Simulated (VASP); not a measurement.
Calculation: r2SCAN meta-GGA, VASP's PBE PAW potentials (set 64) (plane waves; VASP).

Input for VASP

### KPOINTS
```
K-points
0
Gamma
  7 7 1
```

**INCAR**
```
ENCUT = 400   # plane-wave cut-off (eV)
NSW = 50   # most ionic steps
SYSTEM = Na(100) slab
LWAVE = T
IDIPOL = 3
LCHARG = F
METAGGA = R2SCAN
SIGMA = 0.1   # width (eV)
EDIFFG = -0.03   # ionic stop
NELMIN = 4
EDIFF = 1E-5
LREAL = F   # projection in real space or not
LDIPOL = T
ALGO = All   # all-band CG
ISMEAR = 1   # Methfessel-Paxton
DIPOL = 0.5 0.5 0.5
ISIF = 2
PREC = Normal
NELM = 200
LMIXTAU = T
LASPH = T
IBRION = 2
```

### POSCAR
```
Na(100) slab
1
    4.2366061240     0.0000000000    -0.0000000000
    0.0000000000     4.2366061240    -0.0000000000
    0.0000000000    -0.0000000000    27.6274455690
Na
6
Direct
  0.5000000000   0.0000000000   0.3083150000
  0.0000000000   0.5000000000   0.3849890000
  0.5000000000   0.0000000000   0.4616630000
  0.0000000000   0.5000000000   0.5383370000
  0.5000000000   0.0000000000   0.6150110000
  0.0000000000   0.5000000000   0.6916850000
```

POTCAR, in this order: Na_pv (PBE.64 set). Program: vasp_std.

The resulting files:

### OSZICAR
```
       N       E                     dE             d eps       ncg     rms           ort
DAV:   1     0.227675669216E+03    0.22768E+03   -0.19408E+04   250   0.115E+03
DAV:   2    -0.120166068170E+02   -0.23969E+03   -0.23800E+03   250   0.379E+02
DAV:   3    -0.236812332455E+02   -0.11665E+02   -0.11570E+02   250   0.101E+02
DAV:   4    -0.239404634704E+02   -0.25923E+00   -0.25908E+00   250   0.141E+01
DAV:   5    -0.239487278830E+02   -0.82644E-02   -0.82642E-02   250   0.259E+00
SDA:   6    -0.188186500398E+02    0.51301E+01   -0.82642E-02   250   0.136E+02   0.000E+00
CGA:   7    -0.205832737324E+02   -0.17646E+01   -0.14122E+01   250   0.704E+00   0.114E+01
CGA:   8    -0.206965130101E+02   -0.11324E+00   -0.11185E+00   250   0.299E+00   0.180E-02
CGA:   9    -0.207453791054E+02   -0.48866E-01   -0.49100E-01   250   0.885E-01   0.101E-01
CGA:  10    -0.207583904334E+02   -0.13011E-01   -0.13230E-01   250   0.274E-01   0.542E-02
CGA:  11    -0.207625641157E+02   -0.41737E-02   -0.43040E-02   250   0.119E-01   0.426E-02
SDA:  12    -0.207645108232E+02   -0.19467E-02   -0.20427E-02   250   0.377E-02   0.347E-02
SDA:  13    -0.207650540255E+02   -0.54320E-03   -0.56614E-03   250   0.141E-02   0.972E-03
SDA:  14    -0.207651741885E+02   -0.12016E-03   -0.16491E-03   250   0.835E-03   0.816E-03
SDA:  15    -0.207652212571E+02   -0.47069E-04   -0.88226E-04   250   0.622E-03   0.681E-03
SDA:  16    -0.207652328800E+02   -0.11623E-04   -0.53055E-04   250   0.512E-03   0.554E-03
 trl  17    -0.207652312894E+02    0.15906E-05   -0.34863E-03   250   0.512E-03   0.468E-03
SDA:  18    -0.207652281459E+02    0.47341E-05   -0.34863E-03   250   0.409E-03   0.446E-03
 trl  19    -0.207652174606E+02    0.10685E-04   -0.27372E-03   250   0.409E-03   0.381E-03
SDA:  20    -0.207652109174E+02    0.17228E-04   -0.27372E-03   250   0.343E-03   0.366E-03
 trl  21    -0.207651974908E+02    0.13427E-04   -0.22492E-03   250   0.343E-03   0.323E-03
SDA:  22    -0.207651901084E+02    0.20809E-04   -0.22492E-03   250   0.296E-03   0.313E-03
 trl  23    -0.207651764032E+02    0.13705E-04   -0.19019E-03   250   0.296E-03   0.281E-03
SDA:  24    -0.207651691372E+02    0.20971E-04   -0.19019E-03   250   0.261E-03   0.274E-03
 trl  25    -0.207651691280E+02    0.92450E-08   -0.19505E-03   250   0.261E-03   0.261E-03
SDA:  26    -0.207651691234E+02    0.13802E-07   -0.19505E-03   250   0.266E-03   0.261E-03
   1 F= -.20765169E+02 E0= -.20763809E+02  d E =-.207652E+02
       N       E                     dE             d eps       ncg     rms           ort
SDA:   1    -0.207614130650E+02    0.37561E-02    0.00000E+00   250   0.941E-02   0.000E+00
CGA:   2    -0.207642545280E+02   -0.28415E-02   -0.24839E-02   250   0.331E-02   0.211E-02
SDA:   3    -0.207649063976E+02   -0.65187E-03   -0.61334E-03   250   0.799E-03   0.979E-03
SDA:   4    -0.207649764368E+02   -0.70039E-04   -0.77500E-04   250   0.355E-03   0.388E-03
SDA:   5    -0.207649960133E+02   -0.19577E-04   -0.29031E-04   250   0.253E-03   0.291E-03
SDA:   6    -0.207650006370E+02   -0.46238E-05   -0.15678E-04   250   0.205E-03   0.225E-03
 trl   7    -0.207650004577E+02    0.17929E-06   -0.98969E-04   250   0.205E-03   0.188E-03
SDA:   8    -0.207649996978E+02    0.93924E-06   -0.98969E-04   250   0.162E-03   0.179E-03
   2 F= -.20765000E+02 E0= -.20763718E+02  d E =0.169426E-03
       N       E                     dE             d eps       ncg     rms           ort
SDA:   1    -0.207637184200E+02    0.12822E-02    0.00000E+00   250   0.317E-02   0.000E+00
CGA:   2    -0.207646004246E+02   -0.88200E-03   -0.79328E-03   250   0.958E-03   0.568E-03
SDA:   3    -0.207647834076E+02   -0.18298E-03   -0.16995E-03   250   0.212E-03   0.322E-03
SDA:   4    -0.207647993367E+02   -0.15929E-04   -0.19181E-04   250   0.112E-03   0.140E-03
SDA:   5    -0.207648025009E+02   -0.31642E-05   -0.74986E-05   250   0.852E-04   0.968E-04
   3 F= -.20764803E+02 E0= -.20763512E+02  d E =0.366623E-03
       N       E                     dE             d eps       ncg     rms           ort
SDA:   1    -0.207646104534E+02    0.18888E-03    0.00000E+00   250   0.785E-03   0.000E+00
SDA:   2    -0.207647797911E+02   -0.16934E-03   -0.14540E-03   250   0.218E-03   0.287E-03
SDA:   3    -0.207648055332E+02   -0.25742E-04   -0.25053E-04   250   0.109E-03   0.137E-03
SDA:   4    -0.207648122581E+02   -0.67249E-05   -0.91376E-05   250   0.760E-04   0.904E-04
   4 F= -.20764812E+02 E0= -.20763528E+02  d E =0.356865E-03
       N       E                     dE             d eps       ncg     rms           ort
SDA:   1    -0.207647828365E+02    0.22697E-04    0.00000E+00   250   0.999E-04   0.000E+00
SDA:   2    -0.207647900083E+02   -0.71718E-05   -0.84067E-05   250   0.478E-04   0.665E-04
SDA:   3    -0.207647903825E+02   -0.37424E-06   -0.24294E-05   250   0.352E-04   0.412E-04
 trl   4    -0.207647897975E+02    0.58505E-06   -0.11346E-04   250   0.352E-04   0.321E-04
SDA:   5    -0.207647894115E+02    0.97099E-06   -0.11346E-04   250   0.260E-04   0.305E-04
   5 F= -.20764789E+02 E0= -.20763502E+02  d E =0.379712E-03
       N       E                     dE             d eps       ncg     rms           ort
SDA:   1    -0.207648110869E+02   -0.20704E-04    0.00000E+00   250   0.179E-04   0.000E+00
 trl   2    -0.207648110864E+02    0.50659E-09   -0.12602E-08   250   0.179E-04   0.179E-04
SDA:   3    -0.207648110862E+02    0.66575E-09   -0.12602E-08   250   0.167E-04   0.179E-04
 trl   4    -0.207648110859E+02    0.34470E-09   -0.52011E-09   250   0.167E-04   0.167E-04
   6 F= -.20764811E+02 E0= -.20763523E+02  d E =0.358038E-03
```

### OUTCAR
```
------------------------ aborting loop because EDIFF is reached ----------------------------------------
  FORCE on cell =-STRESS in cart. coord.  units (eV):
  Direction    XX          YY          ZZ          XY          YZ          ZX
  --------------------------------------------------------------------------------------
  Total       -1.1066939     -1.1066939     -0.5265015      0.0000000      0.0000000      0.0000000
  in kB       -3.5757009     -3.5757009     -1.7011134      0.0000000      0.0000000      0.0000000
  external PRESSURE =      -2.9508384 kB  Pullay stress =       0.0000000 kB
  volume of cell :      495.88
      direct lattice vectors                 reciprocal lattice vectors
     4.236606124  0.000000000  0.000000000     0.236037991  0.000000000  0.000000000
     0.000000000  4.236606124  0.000000000     0.000000000  0.236037991  0.000000000
     0.000000000  0.000000000 27.627445569     0.000000000  0.000000000  0.036195891
 POSITION                                       TOTAL-FORCE (eV/Angst)
 -----------------------------------------------------------------------------------
      2.11830      0.00000      8.51694         0.000000      0.000000      0.023823
      4.23661      2.11830     10.63699         0.000000     -0.000000     -0.025066
      2.11830      0.00000     12.75515         0.000000      0.000000     -0.006529
      0.00000      2.11830     14.87229        -0.000000      0.000000      0.006529
      2.11830      0.00000     16.99045         0.000000      0.000000      0.025066
      4.23661      2.11830     19.11050        -0.000000      0.000000     -0.023823
 -----------------------------------------------------------------------------------
    total drift:                                0.000000     -0.000000      0.000000
  FREE ENERGIE OF THE ION-ELECTRON SYSTEM (eV)
  ---------------------------------------------------
  free  energy   TOTEN  =       -20.7648110859 eV

  energy  without entropy=      -20.7609459999  energy(sigma->0) =      -20.76352272

 reached required accuracy - stopping structural energy minimisation
```
(Selected blocks of OUTCAR.)

### CONTCAR
```
Na(100) slab
   1.00000000000000
     4.2366061239999997    0.0000000000000000    0.0000000000000000
     0.0000000000000000    4.2366061239999997    0.0000000000000000
     0.0000000000000000    0.0000000000000000   27.6274455689999989
  Na
     6
Direct
     0.5000000000000000    0.0000000000000000    0.3082784051602414
     1.0000000000000000    0.5000000000000000    0.3850154216070459
     0.5000000000000000    0.0000000000000000    0.4616841836182086
     0.0000000000000000    0.5000000000000000    0.5383158163817915
     0.5000000000000000    0.0000000000000000    0.6149845783929542
     1.0000000000000000    0.5000000000000000    0.6917215948397586
```

The cell is a thin slab with vacuum, built from Na (bcc): (100) face. The relaxation is not a clean descent: the free energy ends 0.36 meV above that of the first step, and the largest force rises from 0.03 to 0.13 eV/Å before it ends at 0.025 eV/Å, though the atoms barely move. The forces thus carry noise from the electronic convergence, and the stop at EDIFFG doesn't prove that the surface is relaxed.
